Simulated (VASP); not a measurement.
Consider the following.

```
CELL_PARAMETERS angstrom
      1.86954    -3.23814     0.00000
      1.86954     3.23814     0.00000
      0.00000     0.00000     6.14648
ATOMIC_POSITIONS crystal
  Zr 0.00000 0.00000 0.00000
  Se 0.33333 0.66667 0.25763
  Se 0.66667 0.33333 0.74237
```

Computed with PBEsol GGA, VASP's PBE PAW potentials (set 64) (plane waves; VASP). Run with 480 eV cut-off, 6×6×4 Γ-centred mesh, Gaussian smearing of 0.050 eV, potentials Zr_sv Se.

Without a dispersion term in the relaxation, distances and binding between the weakly bound layers, chains or molecules are unreliable, and so is what depends on them.

Each row applies one change to this cell, which was relaxed at other settings and keeps the small stress of the first row; at a fixed cut-off the stress holds a Pulay part, so it need not integrate to ΔE exactly. In the isotropic rows the ions keep their fractional coordinates, so the Zr–Se bonds are strained along with the gaps between layers, and energies and stresses along z come out much stiffer than with relaxed ions. Stress is in GPa, positive when the cell is compressed; gaps are those on the k-mesh, and 0.00 means metallic.

```
change                                                          ΔE (meV/atom)    σxx    σyy    σzz  largest shear component, with its sign (GPa)  gap (eV)
--------------------------------------------------------------  -------------  -----  -----  -----  --------------------------------------------  --------
none                                                                      0.0   0.08   0.08  -0.03                                          0.00      0.11
isotropic strain of -0.5 %                                                1.7   1.39   1.39   1.24                                          0.00      0.08
biaxial strain of +2.0 % in the yz plane with the ions relaxed            4.1  -0.35  -2.07  -0.50                                          0.02      0.16
uniaxial strain of -2.0 % along z with the ions relaxed                   0.7   0.08   0.08   0.42                                          0.00      0.00
biaxial strain of -2.0 % in the xy plane with the ions relaxed            7.2   2.32   2.32   0.11                                          0.00      0.00
isotropic strain of +3.0 %                                               47.1  -6.25  -6.25  -6.00                                          0.00      0.27
```

Failed runs are left out, and for metals the shear rows, which the mesh's noise covers.

The compound is ZrSe2 in the 1T layered structure.
